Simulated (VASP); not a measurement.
# InBAs2 (P-4m2) in VASP: single point with r2SCAN

Aim: the single point of InBAs2 with r2SCAN.

All numbers are computed with VASP 6.6.1; they aren't measurements. Logs are shortened: lines on timing, memory, paths and dates and some standing lists are left out, and cuts for length are marked.

## Step 1: The cell of the first run

Symmetry: P-4m2, No. 115, tetragonal system. Conventional cell: a = 3.758 Å, b = 3.758 Å, c = 5.760 Å, α = 90.00°, β = 90.00°, γ = 90.00°. B (site symmetry -4m2) has 4 As at 2.19 Å within 2.9 Å. As (site symmetry 2mm) has 2 B at 2.19 Å and 2 In at 2.57 Å within 2.9 Å. Within 3.4 Å of In (site symmetry -4m2) lie 4 As at 2.57 Å.

## Step 2: Single point, r2SCAN

Input file POSCAR:

```
InBAs2
1.0
    3.7578725943      0.0000000000      0.0000000000
    0.0000000000      3.7578725943      0.0000000000
    0.0000000000      0.0000000000      5.7597366685
B As In
1 2 1
Direct
    0.0000000000      0.0000000000      0.0000000000
    0.0000000000      0.5000000000      0.1943776313
    0.5000000000      0.0000000000      0.8056223687
    0.5000000000      0.5000000000      0.5000000000
```

Input file INCAR.step1:

```
SYSTEM = InBAs2
ALGO = Normal
EDIFF = 1E-5
ENCUT = 550
GGA = PE
GGA_COMPAT = .FALSE.
ISMEAR = -1
LASPH = .TRUE.
LCHARG = .FALSE.
LREAL = .FALSE.
LWAVE = .TRUE.
NBANDS = 21
NELM = 120
PREC = Accurate
SIGMA = 0.02
```

Input file INCAR.step2:

```
SYSTEM = InBAs2
ALGO = Normal
EDIFF = 1E-6
ENCUT = 550
GGA_COMPAT = .FALSE.
ISIF = 2
ISMEAR = -1
ISTART = 1
LASPH = .TRUE.
LCHARG = .FALSE.
LMIXTAU = .TRUE.
LREAL = .FALSE.
LWAVE = .FALSE.
METAGGA = R2SCAN
NBANDS = 21
NELM = 120
PREC = Accurate
SIGMA = 0.02
```

Input file KPOINTS:

```
k-points
0
G
  6 6 4
  0 0 0
```

Potentials or basis: VASP PAW PBE potentials, release 64 (B, As, In_d).

On the command line:

```sh
cat potpaw_PBE.64/B/POTCAR potpaw_PBE.64/As/POTCAR potpaw_PBE.64/In_d/POTCAR > POTCAR
cp INCAR.step1 INCAR
mpirun -np 1 vasp_std > vasp.out
cp INCAR.step2 INCAR
mpirun -np 1 vasp_std > vasp.out
```

OUTCAR:

```text
SYSTEM = InBAs2
   EDIFF = 1E-6
   ENCUT = 550
   ISIF = 2
   ISMEAR = -1
   ISTART = 1
   LASPH = .TRUE.
   LREAL = .FALSE.
   METAGGA = R2SCAN
   NELM = 120
   PREC = Accurate

 ion  position               nearest neighbor table
   1  0.000  0.000  0.000-   2 2.19   3 2.19   2 2.19   3 2.19
   2  0.000  0.500  0.194-   1 2.19   1 2.19   4 2.57   4 2.57
   3  0.500  0.000  0.806-   1 2.19   1 2.19   4 2.57   4 2.57
   4  0.500  0.500  0.500-   2 2.57   3 2.57   3 2.57   2 2.57

  LATTYP: Found a simple tetragonal cell.
 ALAT       =     3.7578725943
 C/A-ratio  =     1.5327120662

  Lattice vectors:

 A1 = (   3.7578725943,   0.0000000000,   0.0000000000)
 A2 = (   0.0000000000,   3.7578725943,   0.0000000000)
 A3 = (   0.0000000000,   0.0000000000,   5.7597366685)

Analysis of symmetry for initial positions (statically):
=====================================================================
 Subroutine PRICEL returns:
 Original cell was already a primitive cell.

 Routine SETGRP: Setting up the symmetry group for a
 simple tetragonal supercell.

 Subroutine GETGRP returns: Found  8 space group operations
 (whereof  8 operations were pure point group operations)
 out of a pool of 16 trial point group operations.

The static configuration has the point symmetry D_2d.

Analysis of symmetry for dynamics (positions and initial velocities):
=====================================================================
 Subroutine PRICEL returns:
 Original cell was already a primitive cell.

 Routine SETGRP: Setting up the symmetry group for a
 simple tetragonal supercell.

 Subroutine GETGRP returns: Found  8 space group operations
 (whereof  8 operations were pure point group operations)
 out of a pool of 16 trial point group operations.

The dynamic configuration has the point symmetry D_2d.

 Subroutine INISYM returns: Found  8 space group operations
 (whereof  8 operations are pure point group operations),
 and found     1 'primitive' translations

----------------------------------------------------------------------------------------

                                     Primitive cell

  volume of cell :      81.3367

  direct lattice vectors                    reciprocal lattice vectors
     3.757872594  0.000000000  0.000000000     0.266108011  0.000000000  0.000000000
     0.000000000  3.757872594  0.000000000     0.000000000  0.266108011  0.000000000
     0.000000000  0.000000000  5.759736669     0.000000000  0.000000000  0.173619049

  length of vectors
     3.757872594  3.757872594  5.759736669     0.266108011  0.266108011  0.173619049

  position of ions in fractional coordinates (direct lattice)
     0.000000000  0.000000000  0.000000000
     0.000000000  0.500000000  0.194377631
     0.500000000  0.000000000  0.805622369
     0.500000000  0.500000000  0.500000000

  ion indices of the primitive-cell ions
   primitive index   ion index
                 1           1
                 2           2
                 3           3
                 4           4

----------------------------------------------------------------------------------------

 KPOINTS: k-points

Automatic generation of k-mesh.
 Grid dimensions read from file:
 generate k-points for:    6    6    4

 Generating k-lattice:

  Cartesian coordinates                     Fractional coordinates (reciprocal lattice)
     0.044351335  0.000000000  0.000000000     0.166666667  0.000000000  0.000000000
     0.000000000  0.044351335  0.000000000     0.000000000  0.166666667  0.000000000
     0.000000000  0.000000000  0.043404762     0.000000000  0.000000000  0.250000000

  Length of vectors
     0.044351335  0.044351335  0.043404762

  Shift w.r.t. Gamma in fractional coordinates (k-lattice)
     0.000000000  0.000000000  0.000000000

 Subroutine IBZKPT returns following result:
 ===========================================

 Found     30 irreducible k-points:

 Following reciprocal coordinates:
            Coordinates               Weight
  0.000000  0.000000  0.000000      1.000000
  0.166667  0.000000  0.000000      4.000000
  0.333333  0.000000  0.000000      4.000000
  0.500000  0.000000  0.000000      2.000000
  0.166667  0.166667  0.000000      4.000000
  0.333333  0.166667  0.000000      8.000000
[... 16 lines left out ...]
  0.333333  0.000000  0.500000      4.000000
  0.500000  0.000000  0.500000      2.000000
 [... further k-points ...]
   k-points           NKPTS =     30   k-points in BZ     NKDIM =     30   number of bands    NBANDS=     21
   number of dos      NEDOS =    301   number of ions     NIONS =      4
   total plane-waves  NPLWV =  43200
   dimension x,y,z NGX =    30 NGY =   30 NGZ =   48
   dimension x,y,z NGXF=    60 NGYF=   60 NGZF=   96
   ions per type =               1   2   1
   NGX,Y,Z   is equivalent  to a cutoff of  13.27, 13.27, 13.85 a.u.
   NGXF,Y,Z  is equivalent  to a cutoff of  26.54, 26.54, 27.71 a.u.
 SYSTEM =  InBAs2
   PREC   = accura    normal or accurate (medium, high low for compatibility)
   ISTART =      1    job   : 0-new  1-cont  2-samecut
   ICHARG =      0    charge: 1-file 2-atom 10-const
   ISPIN  =      1    spin polarized calculation?
   LNONCOLLINEAR =      F non collinear calculations
   LSORBIT =      F    spin-orbit coupling
   LASPH  =      T    aspherical Exc in radial PAW
   ENCUT  =  550.0 eV  40.42 Ry    6.36 a.u.   7.19  7.19 11.01*2*pi/ulx,y,z
   NELM   =    120;   NELMIN=  2; NELMDL=  0     # of ELM steps
   EDIFF  = 0.1E-05   stopping-criterion for ELM
   LREAL  =      F    real-space projection
   EDIFFG = 0.1E-04   stopping-criterion for IOM
   NSW    =      0    number of steps for IOM
   IBRION =     -1    ionic relax: 0-MD 1-quasi-New 2-CG
   NFREE  =      0    steps in history (QN), initial steepest desc. (CG)
   ISIF   =      2    stress and relaxation
   ISYM   =      2    0-nonsym 1-usesym 2-fastsym
   POTIM  = 0.5000    time-step for ionic-motion
   TEBEG  =    0.0;   TEEND  =   0.0 temperature during run
   PSTRESS=    0.0 pullay stress
   NELECT =      26.0000    total number of electrons
   NUPDOWN=      -1.0000    fix difference up-down
   EMIN   =  10.00;   EMAX   =-10.00  energy-range for DOS
   EFERMI =   0.00;   METHOD = LEGACY
   ISMEAR =    -1;   SIGMA  =   0.02  broadening in eV -4-tet -1-fermi 0-gaus
   EFERMI_NEDOS =   21; number of points for ismear=-14 and -15
   IALGO  =     38    algorithm
   IMIX   =      4    mixing-type and parameters
     AMIX     =   0.40;   BMIX     =  1.00
     AMIX_MAG =   1.60;   BMIX_MAG =  1.00
  volume/ion in A,a.u.               =      20.33       137.22
  Fermi-wavevector in a.u.,A,eV,Ry     =   1.119362  2.115287 17.047694  1.252970
  Thomas-Fermi vector in A             =   2.256000
   LORBIT       =      0    0 simple, 1 ext, 2 COOP (PROOUT), +10 PAW based schemes
   METAGGA = R2SCAN    functional components
   LHFCALC =     F    Hartree Fock is set to
   AEXX    =    0.0000 exact exchange contribution
   IVDW    =     0    specifies the selected vdW correction
   LEPSILON=     F    determine dielectric tensor
   LRPA    =     F    only Hartree local field effects (RPA)
 non-spin polarized calculation
  energy-cutoff  :      550.00
  volume of cell :       81.34
 maximum number of plane-waves:      2440
 NGX is ok and might be reduce to    30
   NGX = 15   NGY = 15   NGZ = 23

 number of electron      26.0000007 magnetization

 Free energy of the ion-electron system (eV)
  ---------------------------------------------------
  ext. energy  EPLUGINS =         0.00000000
  ---------------------------------------------------
  free energy    TOTEN  =       -58.93080122 eV

  energy without entropy =      -58.93040456  energy(sigma->0) =      -58.93060289

 E-fermi :   5.8255     XC(G=0): -10.3264

 val. band max:        5.7849663508   @ k =   0.0000   0.0000   0.0000
 cond. band min:       5.8543145325   @ k =   0.0000   0.0000   0.0000
 fundamental gap:      0.0693481816
 Fermi energy:         5.8254836583

 k-point     1 :       0.0000    0.0000    0.0000
  band No.  band energies     occupation
      1     -10.0440      2.00000
      2      -9.7943      2.00000
      3      -9.7943      2.00000
      4      -9.7808      2.00000
      5      -9.7121      2.00000
      6      -8.7973      2.00000
[... 13 lines left out ...]
     20      13.6700      0.00000
     21      14.9522      0.00000

 k-point     2 :       0.1667    0.0000    0.0000
  band No.  band energies     occupation
      1     -10.0242      2.00000
      2      -9.8549      2.00000
      3      -9.7924      2.00000
      4      -9.7542      2.00000
      5      -9.7231      2.00000
      6      -8.5357      2.00000
[... 13 lines left out ...]
     20      14.1199      0.00000
     21      14.2042      0.00000

 k-point     3 :       0.3333    0.0000    0.0000
  band No.  band energies     occupation
      1     -10.0137      2.00000
      2      -9.9102      2.00000
      3      -9.7883      2.00000
      4      -9.7449      2.00000
      5      -9.7221      2.00000
      6      -7.8163      2.00000
[... 13 lines left out ...]
     20      13.0496      0.00000
     21      13.3843      0.00000
[... 457 lines left out ...]
 k-point    23 :       0.3333    0.0000    0.5000
  band No.  band energies     occupation
      1     -10.0489      2.00000
      2      -9.9049      2.00000
      3      -9.7897      2.00000
      4      -9.7447      2.00000
      5      -9.7029      2.00000
      6      -7.4188      2.00000
[... 13 lines left out ...]
     20      12.0762      0.00000
     21      13.8572      0.00000

 k-point    24 :       0.5000    0.0000    0.5000
  band No.  band energies     occupation
      1     -10.0597      2.00000
      2      -9.9113      2.00000
      3      -9.7873      2.00000
      4      -9.7556      2.00000
      5      -9.6909      2.00000
      6      -6.7757      2.00000
[... 13 lines left out ...]
     20      12.9562      0.00000
     21      14.0015      0.00000

 [... further k-points ...]

------------------------ aborting loop because EDIFF is reached ----------------------------------------

  FORCE on cell =-STRESS in cart. coord.  units (eV):
  Direction    XX          YY          ZZ          XY          YZ          ZX
  --------------------------------------------------------------------------------------
  -------------------------------------------------------------------------------------
  Total        0.0242556      0.0242556      0.0041037      0.0000000      0.0000000      0.0000000
  in kB        0.4777893      0.4777893      0.0808354      0.0000000      0.0000000      0.0000000
  external PRESSURE =       0.3454713 kB  Pullay stress =       0.0000000 kB

 VOLUME and BASIS-vectors are now :
 -----------------------------------------------------------------------------
  energy-cutoff  :      550.00
  volume of cell :       81.34
      direct lattice vectors                 reciprocal lattice vectors
     3.757872594  0.000000000  0.000000000     0.266108011  0.000000000  0.000000000
     0.000000000  3.757872594  0.000000000     0.000000000  0.266108011  0.000000000
     0.000000000  0.000000000  5.759736669     0.000000000  0.000000000  0.173619049

 POSITION                                       TOTAL-FORCE (eV/Angst)
 -----------------------------------------------------------------------------------
      0.00000      0.00000      0.00000         0.000000     -0.000000      0.000000
      0.00000      1.87894      1.11956         0.000000     -0.000000      0.007182
      1.87894      0.00000      4.64017         0.000000     -0.000000     -0.007182
      1.87894      1.87894      2.87987         0.000000      0.000000      0.000000
 -----------------------------------------------------------------------------------
    total drift:                                0.000000      0.000000      0.000000

  FREE ENERGIE OF THE ION-ELECTRON SYSTEM (eV)
  ---------------------------------------------------
  free  energy   TOTEN  =       -58.9308012228 eV

  energy  without entropy=      -58.9304045555  energy(sigma->0) =      -58.93060289
```

Wall time 2.6 min (1 thread of Intel Xeon (Emerald Rapids), shared host); peak memory 0.25 GiB.

Results:

| Item | Value |
| --- | --- |
| Free energy | -58.9308 eV |
| Pressure | 0.0 GPa |
| Largest force | 0.007 eV/Å |
| Band gap on the k mesh | 0.07 eV |

Forces on the atoms (eV/Å):
```
B    0.000  0.000  0.000
As   0.000  0.000  0.007
As   0.000  0.000 -0.007
In   0.000  0.000  0.000
```

Levels at points of the mesh, in eV from the valence-band top:
```tsv
k point	band 11	band 12	band 13	band 14	band 15	band 16
(0.00, 0.00, 0.00)	-1.18	0.00	0.00	0.07	0.68	2.04
(0.50, 0.00, 0.00)	-4.17	-3.26	-0.77	1.24	3.77	3.95
(0.50, 0.50, 0.00)	-3.92	-3.92	-3.18	0.49	0.88	0.88
(0.00, 0.00, 0.50)	-3.90	-1.08	-1.08	0.64	1.15	3.57
(0.50, 0.00, 0.50)	-2.22	-2.19	-0.63	0.12	1.00	2.78
(0.50, 0.50, 0.50)	-4.72	-4.54	-4.54	3.76	3.76	4.32
```

Caveat: semilocal functionals underestimate gaps, and a narrow one can read as zero; the PAW data sets were made with another functional, which shifts forces and pressure a little; spin-orbit coupling is left out, which moves the levels of the heavy elements. A k mesh can miss the band edges.
